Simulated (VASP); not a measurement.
These are PBEsol GGA, VASP's PBE PAW potentials (set 64) (plane waves; VASP) values and carry that method's errors. For the first row: Settings: 400 eV cut-off, 13×13×5 Γ-centred mesh, tetrahedra with Blöchl corrections, potentials Mg Al.

```tsv
system	energy (eV/atom)
MgAl2 (space group P-3m1)	-3.2663
Mg (hcp)	-1.7234
Al (fcc)	-4.0930
```

The references are the elements' solids at the same level; no temperature or zero-point terms are added.

What is the formation energy per atom of MgAl2?

The references average (1×(-1.7234) + 2×(-4.0930))/3 = -3.3031 eV, so the formation energy is -3.2663 − (-3.3031) = 0.037 eV/atom.
